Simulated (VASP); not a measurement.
Input:

```
CELL_PARAMETERS angstrom
      0.00000     2.36005     2.40822
      2.40822     0.00000     2.40822
      2.40822     2.36005     0.00000
ATOMIC_POSITIONS crystal
  B  0.00000 0.00000 0.00000
  As 0.25000 0.25000 0.25000
```

These are PBE GGA, VASP's PBE PAW potentials (set 64) (plane waves; VASP) values and carry that method's errors. Numerical set-up: 600 eV cut-off, 10×10×10 Γ-centred mesh, Gaussian smearing of 0.050 eV, potentials B As.

### Question
What does the run give for the energy per atom (σ→0), pressure?

### Answer

```json
{
 "energy per atom (σ→0)": "-5.703 eV/atom",
 "pressure": "2.77 GPa"
}
```

The absolute energy has meaning only against runs of the same code, potentials and settings.

The compound is BAs in the zinc blende structure. This cell was strained or had an atom moved on purpose.
